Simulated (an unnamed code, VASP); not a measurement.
# Cross-check of ZrS2 (CdI2 prototype) between VASP and the unnamed code, part 2 of 2

Wanted: the spread between two codes on one cell, functional and k mesh. The start cell is built, not measured: As first built, before any earlier steps moved the atoms or strained the cell (in the runner's words): CdI2 prototype, lattice typed by the model. The cell is taken from a series of runs on this material, whose earlier steps may have relaxed, scaled, displaced or heated it; both programs get it as it stands.

VASP 6.6.1 and the unnamed code.

So far: The structure; the unnamed code: relaxation of cell and atoms, PBEsol.

## (3) VASP: relaxation of cell and atoms, PBEsol

Level of this step: PBEsol, zero-moment start; plane waves and PAW (Zr_sv, S) (VASP).

The same cell, functional, mesh and smearing now go to VASP, with its own data sets.

Lines of VASP's logs that name or quote its potential files are left out.

Contents of INCAR:

```
SYSTEM = ZrS2
PREC = Accurate
ENCUT = 500
EDIFF = 1E-07
NELM = 200
ISMEAR = -1
SIGMA = 0.05
LREAL = .FALSE.
ALGO = Normal
GGA = PS
NBANDS = 19
ISPIN = 2
MAGMOM = -0 0 0
LASPH = .TRUE.
LMAXMIX = 4
LORBIT = 11
LWAVE = .FALSE.
LCHARG = .FALSE.
ISIF = 3
IBRION = 2
NSW = 80
EDIFFG = -0.005
GGA_COMPAT = .FALSE.
NELMIN = 4
```

Contents of POSCAR:

```
ZrS2
1.0
    3.6600000000      0.0000000000      0.0000000000
   -1.8300000000      3.1696530000      0.0000000000
    0.0000000000      0.0000000000      5.8200000000
Zr S
1 2
Direct
    0.0000000000      0.0000000000      0.0000000000
    0.3333333333      0.6666666667      0.2500000000
    0.6666666667      0.3333333333      0.7500000000
```

Contents of KPOINTS:

```
Automatic mesh
0
Gamma
7 7 4
0 0 0
```

Potentials, in the order of the species: Zr_sv and S (PBE family, release 64).

Started as:

```sh
mpirun -np 1 vasp_std
```

Numbers of over 12 decimals in the logs are rounded to 6 here.

Log:

```text
[banner, memory and clock lines left out]
running    1 mpi-ranks, on    1 nodes
 distrk:  each k-point on    1 cores,    1 groups
 distr:  one band on    1 cores,    1 groups

 POSCAR found type information on POSCAR ZrS
 POSCAR found :  2 types and       3 ions
|                                                                             |
|               ----> ADVICE to this user running VASP <----                  |
|                                                                             |
|     You enforced a specific xc type in the INCAR file but a different       |
|     [... a line on the potential file left out ...]
|     I HOPE YOU KNOW WHAT YOU ARE DOING!                                     |
|                                                                             |

 LDA part: xc-table for (Slater+PW92), standard interpolation
 POSCAR, INCAR and KPOINTS ok, starting setup
 FFT: planning ... GRIDC
 FFT: planning ... GRID_SOFT
 FFT: planning ... GRID
 WAVECAR not read
 entering main loop
       N       E                     dE             d eps       ncg     rms          rms(c)
DAV:   1     0.160207854993E+03    0.16021E+03   -0.11743E+04  2128   0.113E+03
DAV:   2    -0.151037279806E+02   -0.17531E+03   -0.17140E+03  2722   0.271E+02
DAV:   3    -0.243478202268E+02   -0.92441E+01   -0.91954E+01  3514   0.571E+01
DAV:   4    -0.245527594165E+02   -0.20494E+00   -0.20448E+00  2992   0.747E+00
DAV:   5    -0.245582120097E+02   -0.54526E-02   -0.54513E-02  3123   0.104E+00    0.170E+01
DAV:   6    -0.226311985560E+02    0.19270E+01   -0.56949E+00  2353   0.134E+01    0.777E+00
DAV:   7    -0.225500013371E+02    0.81197E-01   -0.52473E-01  2810   0.395E+00    0.361E+00
DAV:   8    -0.225481802456E+02    0.18211E-02   -0.81526E-02  2669   0.167E+00    0.723E-01
DAV:   9    -0.225472684444E+02    0.91180E-03   -0.88947E-03  2433   0.621E-01    0.471E-01
DAV:  10    -0.225474220623E+02   -0.15362E-03   -0.20252E-03  2503   0.313E-01    0.254E-01
DAV:  11    -0.225473562357E+02    0.65827E-04   -0.15549E-04  2635   0.845E-02    0.777E-02
DAV:  12    -0.225473519697E+02    0.42659E-05   -0.34122E-05  2573   0.333E-02    0.273E-02
DAV:  13    -0.225473599471E+02   -0.79773E-05   -0.12516E-05  2496   0.256E-02    0.940E-03
DAV:  14    -0.225473599559E+02   -0.88196E-08   -0.57370E-07  2649   0.494E-03
   1 F= -.22547360E+02 E0= -.22547351E+02  d E =-.225474E+02  mag=    -0.0000
[... from here on, the cycles between the ionic steps are left out ...]
   2 F= -.22543521E+02 E0= -.22543511E+02  d E =0.383926E-02  mag=     0.0000
   3 F= -.22554592E+02 E0= -.22554582E+02  d E =-.723155E-02  mag=     0.0000
   4 F= -.22555193E+02 E0= -.22555183E+02  d E =-.601157E-03  mag=    -0.0000
   5 F= -.22555340E+02 E0= -.22555330E+02  d E =-.748130E-03  mag=    -0.0000
   6 F= -.22555354E+02 E0= -.22555344E+02  d E =-.762916E-03  mag=    -0.0000
   7 F= -.22555407E+02 E0= -.22555398E+02  d E =-.530639E-04  mag=     0.0000
   8 F= -.22555536E+02 E0= -.22555527E+02  d E =-.181782E-03  mag=    -0.0000
   9 F= -.22555661E+02 E0= -.22555652E+02  d E =-.306143E-03  mag=     0.0000
  10 F= -.22555693E+02 E0= -.22555685E+02  d E =-.328184E-04  mag=    -0.0000
 trial-energy change:   -0.000033  1 .order   -0.000033   -0.000042   -0.000025
 step:   0.5421(harm=  0.5421)  dis= 0.00134  next Energy=   -22.555711 (dE=-0.508E-04)
 bond charge predicted
       N       E                     dE             d eps       ncg     rms          rms(c)
DAV:   1    -0.225559818877E+02   -0.28846E-03   -0.10050E-02  2352   0.775E-01    0.147E-01
DAV:   2    -0.225557688926E+02    0.21300E-03   -0.84414E-04  2428   0.234E-01    0.564E-02
DAV:   3    -0.225557119276E+02    0.56965E-04   -0.16214E-04  2978   0.783E-02    0.198E-02
DAV:   4    -0.225557116982E+02    0.22934E-06   -0.20935E-05  3364   0.243E-02    0.167E-02
DAV:   5    -0.225557124830E+02   -0.78483E-06   -0.34606E-06  3456   0.919E-03    0.477E-03
DAV:   6    -0.225557119906E+02    0.49240E-06   -0.23585E-06  3422   0.807E-03    0.148E-03
DAV:   7    -0.225557118969E+02    0.93770E-07   -0.97331E-08  1890   0.231E-03
  11 F= -.22555712E+02 E0= -.22555704E+02  d E =-.513371E-04  mag=     0.0000
 curvature:  -1.07 expect dE=-0.332E-05 dE for cont linesearch -0.478E-07
 trial: gam= 0.00000 g(F)=  0.226E-05 g(S)=  0.836E-06 ort = 0.575E-05 (trialstep = 0.286E+00)
 search vector abs. value=  0.310E-05
 reached required accuracy - stopping structural energy minimisation
```

Hardware: 1 MPI rank of Intel Xeon Platinum 8559C (Emerald Rapids), shared host.

Parts of OUTCAR (step 3):

```text
ion  position               nearest neighbor table
   1  0.000  0.000  0.000-   2 2.57   3 2.57   3 2.57   2 2.57   3 2.57   2 2.57
   2  0.333  0.667  0.250-   1 2.57   1 2.57   1 2.57
   3  0.667  0.333  0.750-   1 2.57   1 2.57   1 2.57

  LATTYP: Found a hexagonal cell.
 ALAT       =     3.6600000000
 C/A-ratio  =     1.5901639344

 Subroutine GETGRP returns: Found 12 space group operations
 (whereof 12 operations were pure point group operations)

The static configuration has the point symmetry D_3d.

 Found     28 irreducible k-points:

   k-points           NKPTS =     28   k-points in BZ     NKDIM =     28   number of bands    NBANDS=     19

   dimension x,y,z NGX =    28 NGY =   28 NGZ =   42
   dimension x,y,z NGXF=    56 NGYF=   56 NGZF=   84

   ENCUT  =  500.0 eV  36.75 Ry    6.06 a.u.   6.67  6.67 10.61*2*pi/ulx,y,z

   NELECT =      24.0000    total number of electrons

 k-points in reciprocal lattice and weights: Automatic mesh
   0.00000000  0.00000000  0.00000000       0.005
   0.14285714  0.00000000  0.00000000       0.031
   0.28571429  0.00000000  0.00000000       0.031
   0.42857143 -0.00000000  0.00000000       0.031
   0.14285714  0.14285714  0.00000000       0.031
   0.28571429  0.14285714  0.00000000       0.061
   0.42857143  0.14285714  0.00000000       0.031
   0.28571429  0.28571429  0.00000000       0.031
   0.00000000  0.00000000  0.25000000       0.010
[...]
0.42857143  0.14285714  0.50000000       0.031
   0.28571429  0.28571429  0.50000000       0.031

 average (electrostatic) potential at core
       1 -78.7938       2 -85.7633       3 -85.7633

 E-fermi :   5.1655

 spin component 1
 k-point     1 :       0.0000    0.0000    0.0000
  band No.  band energies     occupation
    ...
      8       1.9317      1.00000
      9       1.9317      1.00000
     10       4.6914      0.99992
     11       4.6914      0.99992
     12       4.7598      0.99970
     13       6.2872      0.00000
     14       6.2872      0.00000
     15       7.0015      0.00000
     16       9.6923      0.00000
     17       9.6923      0.00000
    ...

 k-point     2 :       0.1429    0.0000    0.0000
  band No.  band energies     occupation
    ...
      8       1.7272      1.00000
      9       2.0568      1.00000
     10       3.4690      1.00000
     11       4.1704      1.00000
     12       4.7325      0.99983
     13       6.3318      0.00000
     14       6.8913      0.00000
     15       7.2556      0.00000
     16       9.3315      0.00000
     17       9.6777      0.00000
    ...

 k-point     3 :       0.2857    0.0000    0.0000
  band No.  band energies     occupation
    ...
      8       1.5595      1.00000
      9       1.8765      1.00000
     10       2.2479      1.00000
     11       3.6312      1.00000
     12       4.0150      1.00000
     13       6.0151      0.00000
     14       7.6018      0.00000
     15       7.8771      0.00000
     16       9.9659      0.00000
     17      10.0166      0.00000
    ...

 k-point     4 :       0.4286   -0.0000    0.0000
  band No.  band energies     occupation
    ...
      8       1.8209      1.00000
      9       2.2029      1.00000
     10       2.2450      1.00000
     11       3.0009      1.00000
     12       3.5227      1.00000
     13       5.7818      0.00000
     14       8.0347      0.00000
     15       8.3940      0.00000
     16      10.5147      0.00000
     17      10.5701      0.00000
    ...

 k-point     5 :       0.1429    0.1429    0.0000
  band No.  band energies     occupation
    ...
      8       1.5717      1.00000
      9       1.9922      1.00000
     10       2.5710      1.00000
     11       3.3069      1.00000
     12       4.3825      1.00000
     13       6.5554      0.00000
     14       7.0269      0.00000
     15       7.8863      0.00000
     16       9.2888      0.00000
     17      10.0273      0.00000
    ...

 k-point     6 :       0.2857    0.1429    0.0000
  band No.  band energies     occupation
    ...
      8       1.4991      1.00000
      9       1.9238      1.00000
     10       2.2913      1.00000
     11       2.8590      1.00000
     12       3.6154      1.00000
     13       6.4521      0.00000
     14       7.5853      0.00000
     15       8.3400      0.00000
     16       9.4395      0.00000
     17      10.8795      0.00000
    ...

  Total       -0.0041319     -0.0041319     -0.0042211     -0.0000000      0.0000000     -0.0000000
  in kB       -0.0988822     -0.0988822     -0.1010148     -0.0000000      0.0000000     -0.0000000
  external PRESSURE =      -0.0995930 kB  Pullay stress =       0.0000000 kB

  energy-cutoff  :      500.00
  volume of cell :       66.95
      direct lattice vectors                 reciprocal lattice vectors
     3.629020661 -0.000000000 -0.000000000     0.275556436  0.159092581  0.000000000
    -1.814510331  3.142824105  0.000000000     0.000000000  0.318185163  0.000000000
    -0.000000000 -0.000000000  5.869985565     0.000000000 -0.000000000  0.170358170

 POSITION                                       TOTAL-FORCE (eV/Angst)
 -----------------------------------------------------------------------------------
     -0.00000     -0.00000      5.86999         0.000000      0.000000      0.000000
     -0.00000      2.09522      1.45354         0.000000      0.000000     -0.004841
      1.81451      1.04761      4.41644        -0.000000     -0.000000      0.004841
 -----------------------------------------------------------------------------------
    total drift:                                0.000000     -0.000000      0.000000

  FREE ENERGIE OF THE ION-ELECTRON SYSTEM (eV)
  ---------------------------------------------------
  free  energy   TOTEN  =       -22.5557118969 eV

  energy  without entropy=      -22.5556961216  energy(sigma->0) =      -22.55570401

 reached required accuracy - stopping structural energy minimisation

 total charge
# of ion       s       p       d       tot
------------------------------------------
    1        2.177   6.024   1.477   9.678
    2        1.340   2.394   0.000   3.734
    3        1.340   2.394   0.000   3.734
--------------------------------------------------
tot          4.857  10.812   1.477  17.146

 magnetization (x)
# of ion       s       p       d       tot
------------------------------------------
    1       -0.000   0.000   0.000   0.000
    2        0.000  -0.000   0.000  -0.000
    3        0.000  -0.000   0.000  -0.000
--------------------------------------------------
tot         -0.000  -0.000   0.000   0.000

[... 2 further parts left out ...]
```

## (4) Comparison

Known differences besides the potentials themselves: the cutoff is 420 eV in the unnamed code and 500 eV in VASP; the unnamed code makes its cores anew for this functional, VASP keeps those of its PBE data sets; the unnamed code adds a Pulay correction to the stress that steers its cell, VASP none. Total energies have different zeros and are not compared.

The two programs side by side:

```
                                         quantity  unnamed  VASP  difference
                                      volume (Å³)   67.08  66.95     +0.20 %
edge a after relaxation, in the typed setting (Å)   3.630  3.629     +0.03 %
edge c after relaxation, in the typed setting (Å)   5.878  5.870     +0.14 %
```

## (5) What came out

| Item | Value |
| --- | --- |
| difference in volume (relaxation of cell and atoms, PBEsol) | 0.20 % |

In words: The difference in volume is 0.20 % (relaxation of cell and atoms, PBEsol), within the 1.2 % picked in this series as the mark of a large difference, as far as the stopping tolerances let one tell. How closely two codes agree says nothing of how well the functional describes the real material.

[Lines on the potential files, build, host, timing and source positions are cut from VASP's logs without a mark.]

[Logs are printed without paths, hosts, clocks, repeated set-up lines and the standing remarks that a program may print on its own settings, such as how far it seeks lower states.]

[Hosts, paths, dates, database ids (printed as entryN), source tags and the programs' standing remarks are cut or masked in the printed files.]

[VASP runs that did not converge can be left out without a line of their own.]
